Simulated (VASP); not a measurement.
All values below come from PBEsol GGA, VASP's PBE PAW potentials (set 64) (plane waves; VASP).

A VASP calculation is set up with these files.

INCAR:
```
SYSTEM = Y
PREC = Accurate
ENCUT = 500
EDIFF = 1E-6
NELM = 100
ALGO = Normal
LREAL = .FALSE.
LASPH = .TRUE.
ISMEAR = 1
SIGMA = 0.1
GGA = PS
LMAXMIX = 4
LWAVE = .FALSE.
LCHARG = .FALSE.
IBRION = 2
ISIF = 3
NSW = 40
EDIFFG = -0.02
PSTRESS = 300
```

### KPOINTS
```
Automatic mesh
0
Gamma
13 13 7
0 0 0
```

POSCAR:
```
Y
1
    1.6086858748    -2.7863266358    -0.0000000000
    1.6086858748     2.7863266358    -0.0000000000
   -0.0000000000     0.0000000000     5.1146741920
Y
2
Direct
  0.3333330000   0.6666670000   0.2500000000
  0.6666670000   0.3333330000   0.7500000000
```

POTCAR, in this order: Y_sv (PBE.64 set). Program: vasp_std.

What VASP printed:

**OSZICAR**
```
...
DAV:   9    -0.127960581185E+02   -0.69178E-03   -0.72781E-03  3098   0.712E-01    0.378E-01
DAV:  10    -0.127959489736E+02    0.10914E-03   -0.47147E-04  3626   0.150E-01    0.367E-02
DAV:  11    -0.127959507695E+02   -0.17959E-05   -0.32231E-05  3164   0.430E-02    0.180E-02
DAV:  12    -0.127959498321E+02    0.93742E-06   -0.36425E-06  2367   0.197E-02
   1 F= -.42105225E+01 E0= -.42109188E+01  d E =-.421052E+01
       N       E                     dE             d eps       ncg     rms          rms(c)
DAV:   1    -0.191363637464E+02   -0.63404E+01   -0.17185E+02  3269   0.999E+01    0.307E+01
DAV:   2    -0.121743351993E+02    0.69620E+01   -0.13208E+01  2673   0.306E+01    0.950E+00
DAV:   3    -0.104843734005E+02    0.16900E+01   -0.76517E+00  3859   0.163E+01    0.524E+00
DAV:   4    -0.107672365322E+02   -0.28286E+00   -0.88668E-01  3173   0.371E+00    0.283E+00
DAV:   5    -0.109842136322E+02   -0.21698E+00   -0.53762E-01  3802   0.252E+00    0.127E+00
DAV:   6    -0.110215608568E+02   -0.37347E-01   -0.36741E-02  3108   0.140E+00    0.317E-01
DAV:   7    -0.110260905465E+02   -0.45297E-02   -0.10510E-02  3992   0.531E-01    0.130E-01
DAV:   8    -0.110266145834E+02   -0.52404E-03   -0.88097E-04  2767   0.220E-01    0.939E-02
DAV:   9    -0.110265501617E+02    0.64422E-04   -0.44284E-04  3145   0.120E-01    0.253E-02
DAV:  10    -0.110265562334E+02   -0.60717E-05   -0.12600E-05  2912   0.280E-02    0.122E-02
DAV:  11    -0.110265571293E+02   -0.89589E-06   -0.17084E-06  2093   0.648E-03
   2 F= -.41038195E+01 E0= -.41039180E+01  d E =0.106703E+00
       N       E                     dE             d eps       ncg     rms          rms(c)
DAV:   1    -0.145783655897E+02   -0.35518E+01   -0.52055E+01  3307   0.535E+01    0.164E+01
DAV:   2    -0.125955438086E+02    0.19828E+01   -0.88008E+00  3429   0.205E+01    0.735E+00
DAV:   3    -0.119337803983E+02    0.66176E+00   -0.43500E+00  3854   0.113E+01    0.337E+00
DAV:   4    -0.120618739055E+02   -0.12809E+00   -0.16415E-01  3144   0.268E+00    0.230E+00
DAV:   5    -0.121828695073E+02   -0.12100E+00   -0.32877E-01  3863   0.263E+00    0.266E-01
DAV:   6    -0.121851383399E+02   -0.22688E-02   -0.89984E-03  3135   0.657E-01    0.274E-01
DAV:   7    -0.121878306815E+02   -0.26923E-02   -0.60547E-03  3524   0.515E-01    0.844E-02
DAV:   8    -0.121878175292E+02    0.13152E-04   -0.30092E-04  3204   0.125E-01    0.402E-02
DAV:   9    -0.121878283563E+02   -0.10827E-04   -0.35678E-05  3271   0.402E-02    0.135E-02
DAV:  10    -0.121878285285E+02   -0.17215E-06   -0.12233E-06  1666   0.981E-03
   3 F= -.43450978E+01 E0= -.43451345E+01  d E =-.134575E+00
       N       E                     dE             d eps       ncg     rms          rms(c)
DAV:   1    -0.121700508849E+02    0.17777E-01   -0.20459E-02  3678   0.105E+00    0.316E-01
DAV:   2    -0.121692004058E+02    0.85048E-03   -0.25582E-03  3370   0.369E-01    0.123E-01
DAV:   3    -0.121689845541E+02    0.21585E-03   -0.12134E-03  4022   0.188E-01    0.540E-02
DAV:   4    -0.121690278762E+02   -0.43322E-04   -0.65387E-05  3150   0.431E-02    0.391E-02
DAV:   5    -0.121690611345E+02   -0.33258E-04   -0.48463E-05  3808   0.274E-02    0.136E-02
DAV:   6    -0.121690719115E+02   -0.10777E-04   -0.20263E-05  3870   0.199E-02    0.443E-03
DAV:   7    -0.121690726824E+02   -0.77084E-06   -0.54514E-07  1317   0.650E-03
   4 F= -.43451972E+01 E0= -.43452226E+01  d E =-.134675E+00
       N       E                     dE             d eps       ncg     rms          rms(c)
DAV:   1    -0.121548612656E+02    0.14211E-01   -0.12452E-02  3646   0.825E-01    0.247E-01
DAV:   2    -0.121543454509E+02    0.51581E-03   -0.15650E-03  3345   0.289E-01    0.961E-02
DAV:   3    -0.121542135518E+02    0.13190E-03   -0.74704E-04  4023   0.148E-01    0.427E-02
DAV:   4    -0.121542409885E+02   -0.27437E-04   -0.40164E-05  3157   0.339E-02    0.307E-02
DAV:   5    -0.121542625335E+02   -0.21545E-04   -0.31428E-05  3801   0.221E-02    0.104E-02
DAV:   6    -0.121542692939E+02   -0.67604E-05   -0.11872E-05  3143   0.155E-02    0.338E-03
DAV:   7    -0.121542698297E+02   -0.53584E-06   -0.51373E-07  1298   0.620E-03
   5 F= -.43451470E+01 E0= -.43451639E+01  d E =-.134625E+00
       N       E                     dE             d eps       ncg     rms          rms(c)
DAV:   1    -0.121549430813E+02   -0.67379E-03   -0.36871E-01  2548   0.504E+00    0.462E-01
DAV:   2    -0.121503500268E+02    0.45931E-02   -0.12436E-02  2940   0.811E-01    0.314E-01
DAV:   3    -0.121484662072E+02    0.18838E-02   -0.54741E-03  3171   0.574E-01    0.166E-01
DAV:   4    -0.121484887707E+02   -0.22563E-04   -0.17751E-04  3004   0.101E-01    0.697E-02
DAV:   5    -0.121484830630E+02    0.57078E-05   -0.33270E-05  3220   0.426E-02    0.904E-03
DAV:   6    -0.121484827561E+02    0.30686E-06   -0.11624E-06  1649   0.823E-03
   6 F= -.43471520E+01 E0= -.43472147E+01  d E =-.200495E-02
       N       E                     dE             d eps       ncg     rms          rms(c)
DAV:   1    -0.121511269388E+02   -0.26439E-02   -0.76730E-01  2548   0.726E+00    0.656E-01
DAV:   2    -0.121414500102E+02    0.96769E-02   -0.25977E-02  2947   0.117E+00    0.439E-01
DAV:   3    -0.121375282713E+02    0.39217E-02   -0.10994E-02  3171   0.809E-01    0.253E-01
DAV:   4    -0.121375706318E+02   -0.42361E-04   -0.36337E-04  3039   0.143E-01    0.103E-01
DAV:   5    -0.121375543903E+02    0.16242E-04   -0.83563E-05  3206   0.671E-02    0.132E-02
DAV:   6    -0.121375539769E+02    0.41345E-06   -0.32224E-06  2603   0.130E-02
   7 F= -.43481793E+01 E0= -.43485330E+01  d E =-.303227E-02
       N       E                     dE             d eps       ncg     rms          rms(c)
DAV:   1    -0.121389179710E+02   -0.13636E-02   -0.74965E-03  2583   0.717E-01    0.645E-02
DAV:   2    -0.121388232485E+02    0.94723E-04   -0.25133E-04  2919   0.116E-01    0.428E-02
DAV:   3    -0.121387853657E+02    0.37883E-04   -0.10488E-04  3185   0.794E-02    0.250E-02
DAV:   4    -0.121387854778E+02   -0.11208E-06   -0.35887E-06  2605   0.144E-02
   8 F= -.43481899E+01 E0= -.43485164E+01  d E =-.304291E-02
       N       E                     dE             d eps       ncg     rms          rms(c)
DAV:   1    -0.121861914798E+02   -0.47406E-01   -0.10445E-01  3661   0.238E+00    0.713E-01
DAV:   2    -0.121818870515E+02    0.43044E-02   -0.13045E-02  3359   0.835E-01    0.280E-01
DAV:   3    -0.121808074235E+02    0.10796E-02   -0.63171E-03  4002   0.432E-01    0.129E-01
DAV:   4    -0.121810211940E+02   -0.21377E-03   -0.34213E-04  3143   0.985E-02    0.881E-02
DAV:   5    -0.121811949843E+02   -0.17379E-03   -0.38705E-04  3838   0.780E-02    0.196E-02
DAV:   6    -0.121812170371E+02   -0.22053E-04   -0.45469E-05  3940   0.337E-02    0.109E-02
DAV:   7    -0.121812190302E+02   -0.19931E-05   -0.30526E-06  1995   0.151E-02    0.238E-03
DAV:   8    -0.121812190267E+02    0.35147E-08   -0.37037E-07  1260   0.368E-03
   9 F= -.43480921E+01 E0= -.43484029E+01  d E =0.978338E-04
       N       E                     dE             d eps       ncg     rms          rms(c)
DAV:   1    -0.121574413049E+02    0.23778E-01   -0.38540E-02  3670   0.145E+00    0.432E-01
DAV:   2    -0.121558523310E+02    0.15890E-02   -0.47454E-03  3391   0.502E-01    0.169E-01
DAV:   3    -0.121554543329E+02    0.39800E-03   -0.22382E-03  4026   0.257E-01    0.776E-02
DAV:   4    -0.121555360285E+02   -0.81696E-04   -0.12727E-04  3143   0.584E-02    0.533E-02
DAV:   5    -0.121556057274E+02   -0.69699E-04   -0.14149E-04  3816   0.462E-02    0.121E-02
DAV:   6    -0.121556159262E+02   -0.10199E-04   -0.16315E-05  3932   0.202E-02    0.641E-03
DAV:   7    -0.121556172770E+02   -0.13508E-05   -0.99988E-07  1640   0.886E-03    0.164E-03
DAV:   8    -0.121556173202E+02   -0.43206E-07   -0.15938E-07  1260   0.216E-03
  10 F= -.43482645E+01 E0= -.43485858E+01  d E =-.745951E-04
```

**OUTCAR**
```
------------------------ aborting loop because EDIFF is reached ----------------------------------------
  FORCE on cell =-STRESS in cart. coord.  units (eV):
  Direction    XX          YY          ZZ          XY          YZ          ZX
  --------------------------------------------------------------------------------------
  Total        7.8039145      7.8039273      7.8101958     -0.0000000      0.0000000      0.0000000
  in kB      299.8678841    299.8683727    300.1092419     -0.0000000      0.0000000      0.0000000
  external PRESSURE =      -0.0515005 kB  Pullay stress =     300.0000000 kB
  volume of cell :       41.70
      direct lattice vectors                 reciprocal lattice vectors
     1.547810214 -2.680888116  0.000000000     0.323037021 -0.186505359 -0.000000000
     1.547810214  2.680888116 -0.000000000     0.323037021  0.186505359  0.000000000
    -0.000000000 -0.000000000  5.024197912    -0.000000000  0.000000000  0.199036745
 POSITION                                       TOTAL-FORCE (eV/Angst)
 -----------------------------------------------------------------------------------
      1.54781      0.89363      1.25605        -0.000000      0.000000      0.000000
      1.54781     -0.89363      3.76815         0.000000     -0.000000      0.000000
 -----------------------------------------------------------------------------------
    total drift:                                0.000000      0.000439     -0.000009
  FREE ENERGIE OF THE ION-ELECTRON SYSTEM (eV)
  ---------------------------------------------------
  free  energy   TOTEN  =       -12.1556173202 eV

  energy  without entropy=      -12.1565812089  energy(sigma->0) =      -12.15593862
  enthalpy is  TOTEN    =        -4.3482645253 eV   P V=        7.8073527949

 reached required accuracy - stopping structural energy minimisation
```
(Selected blocks of OUTCAR.)

### CONTCAR
```
Y
   1.00000000000000
     1.5478102143469865   -2.6808881156245459    0.0000000000000000
     1.5478102143469865    2.6808881156245459   -0.0000000000000000
    -0.0000000000000000   -0.0000000000000000    5.0241979119682290
  Y
     2
Direct
     0.3333330000000032    0.6666669999999968    0.2500000000000000
     0.6666669999999968    0.3333330000000032    0.7500000000000000
```

Energy and stress use the plane-wave basis of the starting cell.

The crystal is elemental Y in the hcp structure, its phase at ambient pressure. At 30 GPa real yttrium has gone over to other close-packed stackings, which this run can't reach. This run relaxes it under an external pressure of 30 GPa. Symmetry was kept, so distortions that lower it aren't found.
